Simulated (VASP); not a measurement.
# MgSc2 in VASP: notebook

One slab, MgSc2, is run at these levels: PBEsol; tasks: single point.

Everything below comes from runs of VASP 6.6.1. Logs are shortened: lines on timing, memory, paths and dates and some standing lists are left out, and cuts for length are marked.

## (1) The structure

The cell holds a slab with vacuum, 3 atoms: a = 3.204 Å, b = 3.204 Å, c = 16.232 Å, α = 90.00°, β = 90.00°, γ = 120.00°.

The cell was built by a generator and needn't be a form met in nature.

## (2) Single point, PBEsol

The input, INCAR:

```
SYSTEM = MgSc2
PREC     = Accurate       ! precision mode
ENCUT    = 520            ! plane-wave cutoff, eV
EDIFF    = 1E-7           ! SCF threshold, eV
ISMEAR   = 0              ! smearing method
SIGMA    = 0.01           ! smearing width, eV
LREAL    = .FALSE.        ! projectors in reciprocal space
LASPH    = .TRUE.         ! aspherical terms in the spheres
NELM     = 100            ! most SCF steps
ALGO     = Normal         ! electronic algorithm
ISIF     = 2              ! what is computed and relaxed
LWAVE    = .FALSE.        ! write WAVECAR
LCHARG   = .FALSE.        ! write CHGCAR
LDIPOL   = .TRUE.       
IDIPOL   = 3            
DIPOL    = 0.5 0.5 0.500
GGA      = PS             ! functional
NBANDS   = 19             ! bands
```

The input, KPOINTS:

```
regular mesh
0
G
  9 9 1
  0 0 0
```

The input, POSCAR:

```
MgSc2
1.0
    3.2041000000      0.0000000000      0.0000000000
   -1.6020500000      2.7748300000      0.0000000000
    0.0000000000      0.0000000000     16.2322700000
Sc Mg
2 1
Direct
    0.0000000000      0.0000000000      0.3388312800
    0.6666666700      0.3333333300      0.6611687200
    0.3333333300      0.6666666700      0.5000000000
```

Potentials or basis: VASP PAW PBE potentials, release 64 (Sc_sv, Mg).

Command:

```
cat potpaw_PBE.64/Sc_sv/POTCAR potpaw_PBE.64/Mg/POTCAR > POTCAR
mpirun -np 1 vasp_std > vasp.out
```

OUTCAR:

```text
SYSTEM = MgSc2
   PREC = Accurate
   ENCUT = 520
   EDIFF = 1E-7
   ISMEAR = 0
   LREAL = .FALSE.
   LASPH = .TRUE.
   NELM = 100
   ISIF = 2
   GGA = PS

 ion  position               nearest neighbor table
   1  0.000  0.000  0.339-   3 3.20   3 3.20   3 3.20
   2  0.667  0.333  0.661-   3 3.20   3 3.20   3 3.20
   3  0.333  0.667  0.500-   2 3.20   1 3.20   2 3.20   1 3.20   1 3.20   2 3.20

  LATTYP: Found a hexagonal cell.
 ALAT       =     3.2041000000
 C/A-ratio  =     5.0660934428

  Lattice vectors:

 A1 = (   3.2041000000,   0.0000000000,   0.0000000000)
 A2 = (  -1.6020500000,   2.7748300000,   0.0000000000)
 A3 = (   0.0000000000,   0.0000000000,  16.2322700000)

Analysis of symmetry for initial positions (statically):
=====================================================================
 Subroutine PRICEL returns:
 Original cell was already a primitive cell.

 Routine SETGRP: Setting up the symmetry group for a
 hexagonal supercell.

 Subroutine GETGRP returns: Found 12 space group operations
 (whereof  6 operations were pure point group operations)
 out of a pool of 24 trial point group operations.

The static configuration has the point symmetry C_3v.
 The point group associated with its full space group is D_3d.

Analysis of symmetry for dynamics (positions and initial velocities):
=====================================================================
 Subroutine PRICEL returns:
 Original cell was already a primitive cell.

 Routine SETGRP: Setting up the symmetry group for a
 hexagonal supercell.

 Subroutine GETGRP returns: Found 12 space group operations
 (whereof  6 operations were pure point group operations)
 out of a pool of 24 trial point group operations.

The dynamic configuration has the point symmetry C_3v.
 The point group associated with its full space group is D_3d.

 Subroutine INISYM returns: Found 12 space group operations
 (whereof  6 operations are pure point group operations),
 and found     1 'primitive' translations

----------------------------------------------------------------------------------------

                                     Primitive cell

  volume of cell :     144.3184

  direct lattice vectors                    reciprocal lattice vectors
     3.204100000  0.000000000  0.000000000     0.312100122  0.180191219  0.000000000
    -1.602050000  2.774830000  0.000000000     0.000000000  0.360382438  0.000000000
     0.000000000  0.000000000 16.232270000     0.000000000  0.000000000  0.061605678

  length of vectors
     3.204100000  3.204098271 16.232270000     0.360382243  0.360382438  0.061605678

  position of ions in fractional coordinates (direct lattice)
     0.000000000  0.000000000  0.338831280
     0.666666670  0.333333330  0.661168720
     0.333333330  0.666666670  0.500000000

  ion indices of the primitive-cell ions
   primitive index   ion index
                 1           1
                 2           2
                 3           3

----------------------------------------------------------------------------------------

 KPOINTS: regular mesh

Automatic generation of k-mesh.
 Grid dimensions read from file:
 generate k-points for:    9    9    1

 Generating k-lattice:

  Cartesian coordinates                     Fractional coordinates (reciprocal lattice)
     0.034677791  0.020021247  0.000000000     0.111111111  0.000000000  0.000000000
     0.000000000  0.040042493  0.000000000     0.000000000  0.111111111  0.000000000
     0.000000000  0.000000000  0.061605678     0.000000000  0.000000000  1.000000000

  Length of vectors
     0.040042471  0.040042493  0.061605678

  Shift w.r.t. Gamma in fractional coordinates (k-lattice)
     0.000000000  0.000000000  0.000000000

 Subroutine IBZKPT returns following result:
 ===========================================

 Found     12 irreducible k-points:

 Following reciprocal coordinates:
            Coordinates               Weight
  0.000000  0.000000  0.000000      1.000000
  0.111111 -0.000000  0.000000      6.000000
  0.222222 -0.000000  0.000000      6.000000
  0.333333  0.000000  0.000000      6.000000
  0.444444 -0.000000  0.000000      6.000000
  0.111111  0.111111  0.000000      6.000000
  0.222222  0.111111  0.000000     12.000000
  0.333333  0.111111  0.000000     12.000000
  0.444444  0.111111  0.000000      6.000000
  0.222222  0.222222  0.000000      6.000000
  0.333333  0.222222  0.000000     12.000000
  0.333333  0.333333  0.000000      2.000000
   k-points           NKPTS =     12   k-points in BZ     NKDIM =     12   number of bands    NBANDS=     19
   number of dos      NEDOS =    301   number of ions     NIONS =      3
   total plane-waves  NPLWV =  72576
   dimension x,y,z NGX =    24 NGY =   24 NGZ =  126
   dimension x,y,z NGXF=    48 NGYF=   48 NGZF=  252
   ions per type =               2   1
   NGX,Y,Z   is equivalent  to a cutoff of  12.45, 12.45, 12.90 a.u.
   NGXF,Y,Z  is equivalent  to a cutoff of  24.90, 24.90, 25.81 a.u.
 SYSTEM =  MgSc2
   PREC   = accura    normal or accurate (medium, high low for compatibility)
   ISTART =      0    job   : 0-new  1-cont  2-samecut
   ICHARG =      2    charge: 1-file 2-atom 10-const
   ISPIN  =      1    spin polarized calculation?
   LNONCOLLINEAR =      F non collinear calculations
   LSORBIT =      F    spin-orbit coupling
   LASPH  =      T    aspherical Exc in radial PAW
   ENCUT  =  520.0 eV  38.22 Ry    6.18 a.u.   5.96  5.96 30.18*2*pi/ulx,y,z
   NELM   =    100;   NELMIN=  2; NELMDL= -5     # of ELM steps
   EDIFF  = 0.1E-06   stopping-criterion for ELM
   LREAL  =      F    real-space projection
   EDIFFG = 0.1E-05   stopping-criterion for IOM
   NSW    =      0    number of steps for IOM
   IBRION =     -1    ionic relax: 0-MD 1-quasi-New 2-CG
   NFREE  =      0    steps in history (QN), initial steepest desc. (CG)
   ISIF   =      2    stress and relaxation
   ISYM   =      2    0-nonsym 1-usesym 2-fastsym
   POTIM  = 0.5000    time-step for ionic-motion
   TEBEG  =    0.0;   TEEND  =   0.0 temperature during run
   PSTRESS=    0.0 pullay stress
   NELECT =      24.0000    total number of electrons
   NUPDOWN=      -1.0000    fix difference up-down
   EMIN   =  10.00;   EMAX   =-10.00  energy-range for DOS
   EFERMI =   0.00;   METHOD = LEGACY
   ISMEAR =     0;   SIGMA  =   0.01  broadening in eV -4-tet -1-fermi 0-gaus
   EFERMI_NEDOS =   21; number of points for ismear=-14 and -15
   IALGO  =     38    algorithm
   IMIX   =      4    mixing-type and parameters
     AMIX     =   0.40;   BMIX     =  1.00
     AMIX_MAG =   1.60;   BMIX_MAG =  1.00
  volume/ion in A,a.u.               =      48.11       324.64
  Fermi-wavevector in a.u.,A,eV,Ry     =   0.900267  1.701258 11.027260  0.810481
  Thomas-Fermi vector in A             =   2.023203
   LORBIT       =      0    0 simple, 1 ext, 2 COOP (PROOUT), +10 PAW based schemes
   GGA     = PS    functional components
   LHFCALC =     F    Hartree Fock is set to
   AEXX    =    0.0000 exact exchange contribution
   IVDW    =     0    specifies the selected vdW correction
   LEPSILON=     F    determine dielectric tensor
   LRPA    =     F    only Hartree local field effects (RPA)
 non-spin polarized calculation
 Gauss-broadening in eV      SIGMA  =   0.01
  energy-cutoff  :      520.00
  volume of cell :      144.32
 maximum number of plane-waves:      3918
 NGX is ok and might be reduce to    24
   NGX = 11   NGY = 11   NGZ = 61

 number of electron      23.9999994 magnetization

 dipolmoment           0.000000      0.000000      0.000000 electrons x Angstroem

 Free energy of the ion-electron system (eV)
  ---------------------------------------------------
  ext. energy  EPLUGINS =         0.00000000
  ---------------------------------------------------
  free energy    TOTEN  =       -13.37303450 eV

  energy without entropy =      -13.37303443  energy(sigma->0) =      -13.37303446

 E-fermi :  -0.0967     XC(G=0):  -5.7797

 val. band max:       -0.1255636468   @ k =   0.3333   0.3333   0.0000
 cond. band min:      -0.0660635610   @ k =   0.2222   0.2222   0.0000
 fundamental gap:      0.0595000859
 Fermi energy:        -0.0966916559

 k-point     1 :       0.0000    0.0000    0.0000
  band No.  band energies     occupation
      1     -49.7670      2.00000
      2     -49.7670      2.00000
      3     -28.5745      2.00000
      4     -28.5738      2.00000
      5     -28.2410      2.00000
      6     -28.2410      2.00000
[... 11 lines left out ...]
     18       1.3780      0.00000
     19       2.6523      0.00000

 k-point     2 :       0.1111   -0.0000    0.0000
  band No.  band energies     occupation
      1     -49.7612      2.00000
      2     -49.7612      2.00000
      3     -28.5683      2.00000
      4     -28.5676      2.00000
      5     -28.2839      2.00000
      6     -28.2839      2.00000
[... 11 lines left out ...]
     18       1.5825      0.00000
     19       2.4583      0.00000

 k-point     3 :       0.2222   -0.0000    0.0000
  band No.  band energies     occupation
      1     -49.7464      2.00000
      2     -49.7464      2.00000
      3     -28.5525      2.00000
      4     -28.5520      2.00000
      5     -28.3914      2.00000
      6     -28.3914      2.00000
[... 11 lines left out ...]
     18       2.1457      0.00000
     19       2.2153      0.00000

 k-point     4 :       0.3333    0.0000    0.0000
  band No.  band energies     occupation
      1     -49.7296      2.00000
      2     -49.7296      2.00000
      3     -28.5345      2.00000
      4     -28.5342      2.00000
      5     -28.5115      2.00000
      6     -28.5114      2.00000
[... 11 lines left out ...]
     18       2.2870      0.00000
     19       2.3154      0.00000

 k-point     5 :       0.4444   -0.0000    0.0000
  band No.  band energies     occupation
      1     -49.7186      2.00000
      2     -49.7186      2.00000
      3     -28.5887      2.00000
      4     -28.5886      2.00000
      5     -28.5227      2.00000
      6     -28.5226      2.00000
[... 11 lines left out ...]
     18       2.1847      0.00000
     19       2.6073      0.00000

 k-point     6 :       0.1111    0.1111    0.0000
  band No.  band energies     occupation
      1     -49.7509      2.00000
      2     -49.7509      2.00000
      3     -28.5573      2.00000
      4     -28.5567      2.00000
      5     -28.3552      2.00000
      6     -28.3552      2.00000
[... 11 lines left out ...]
     18       1.9915      0.00000
     19       2.2877      0.00000

 k-point     7 :       0.2222    0.1111    0.0000
  band No.  band energies     occupation
      1     -49.7351      2.00000
      2     -49.7351      2.00000
      3     -28.5404      2.00000
      4     -28.5400      2.00000
      5     -28.4600      2.00000
      6     -28.4599      2.00000
[... 11 lines left out ...]
     18       2.1401      0.00000
     19       2.3691      0.00000

 k-point     8 :       0.3333    0.1111    0.0000
  band No.  band energies     occupation
      1     -49.7212      2.00000
      2     -49.7212      2.00000
      3     -28.5502      2.00000
      4     -28.5501      2.00000
      5     -28.5255      2.00000
      6     -28.5253      2.00000
[... 11 lines left out ...]
     18       1.8950      0.00000
     19       2.6561      0.00000

 k-point     9 :       0.4444    0.1111    0.0000
  band No.  band energies     occupation
      1     -49.7157      2.00000
      2     -49.7157      2.00000
      3     -28.5855      2.00000
      4     -28.5854      2.00000
      5     -28.5195      2.00000
      6     -28.5195      2.00000
[... 11 lines left out ...]
     18       1.8209      0.00000
     19       2.8291      0.00000

 k-point    10 :       0.2222    0.2222    0.0000
  band No.  band energies     occupation
      1     -49.7222      2.00000
      2     -49.7222      2.00000
      3     -28.5266      2.00000
      4     -28.5264      2.00000
      5     -28.5173      2.00000
      6     -28.5172      2.00000
[... 11 lines left out ...]
     18       1.6415      0.00000
     19       2.6780      0.00000

 k-point    11 :       0.3333    0.2222    0.0000
  band No.  band energies     occupation
      1     -49.7138      2.00000
      2     -49.7138      2.00000
      3     -28.5441      2.00000
      4     -28.5441      2.00000
      5     -28.5175      2.00000
      6     -28.5174      2.00000
[... 11 lines left out ...]
     18       1.3466      0.00000
     19       2.9516      0.00000

 k-point    12 :       0.3333    0.3333    0.0000
  band No.  band energies     occupation
      1     -49.7108      2.00000
      2     -49.7108      2.00000
      3     -28.5144      2.00000
      4     -28.5144      2.00000
      5     -28.4913      2.00000
      6     -28.4911      2.00000
[... 11 lines left out ...]
     18       1.0857      0.00000
     19       3.1260      0.00000

------------------------ aborting loop because EDIFF is reached ----------------------------------------

 vacuum level on the upper side and lower side of the slab       (xc-potential included)        -0.510        -0.510

  FORCE on cell =-STRESS in cart. coord.  units (eV):
  Direction    XX          YY          ZZ          XY          YZ          ZX
  --------------------------------------------------------------------------------------
  -------------------------------------------------------------------------------------
  Total       -1.2311831     -1.2311814     -0.1166456     -0.0000000      0.0000000      0.0000000
  in kB      -13.6682067    -13.6681870     -1.2949625     -0.0000000      0.0000000      0.0000000
  external PRESSURE =      -9.5437854 kB  Pullay stress =       0.0000000 kB

 VOLUME and BASIS-vectors are now :
 -----------------------------------------------------------------------------
  energy-cutoff  :      520.00
  volume of cell :      144.32
      direct lattice vectors                 reciprocal lattice vectors
     3.204100000  0.000000000  0.000000000     0.312100122  0.180191219  0.000000000
    -1.602050000  2.774830000  0.000000000     0.000000000  0.360382438  0.000000000
     0.000000000  0.000000000 16.232270000     0.000000000  0.000000000  0.061605678

 POSITION                                       TOTAL-FORCE (eV/Angst)
 -----------------------------------------------------------------------------------
      0.00000      0.00000      5.50000         0.000000      0.000000      0.020681
      1.60205      0.92494     10.73227        -0.000000     -0.000000     -0.020681
     -0.00000      1.84989      8.11613        -0.000000      0.000000      0.000000
 -----------------------------------------------------------------------------------
    total drift:                               -0.000019      0.000011      0.000000

  FREE ENERGIE OF THE ION-ELECTRON SYSTEM (eV)
  ---------------------------------------------------
  free  energy   TOTEN  =       -13.3730344956 eV

  energy  without entropy=      -13.3730344270  energy(sigma->0) =      -13.37303446

 vacuum level on the upper side and lower side of the slab         3.200         3.200
```

Wall time 54 s (1 thread of AMD EPYC 7R43 (Zen 3), shared host); peak memory 0.22 GiB.

Results:

| Quantity | Value |
| --- | --- |
| Free energy | -13.3730 eV |
| Largest force | 0.021 eV/Å |
| Band gap on the k mesh | 0.06 eV, indirect (least direct gap 0.09 eV) |

Forces in eV/Å, atoms in the order of the input:
```
Sc   0.000  0.000  0.021
Sc   0.000  0.000 -0.021
Mg   0.000  0.000  0.000
```

Levels at points of the mesh, in eV from the valence-band top:
```tsv
k point	band 9	band 10	band 11	band 12	band 13	band 14	band 15	band 16
(0.00, 0.00, 0.00)	-5.57	-3.94	-2.57	-0.24	0.23	0.33	1.50	1.50
```

Caveat: the PAW data sets were made with another functional, which shifts forces and pressure a little.

(Continued in part 2 of 2.)
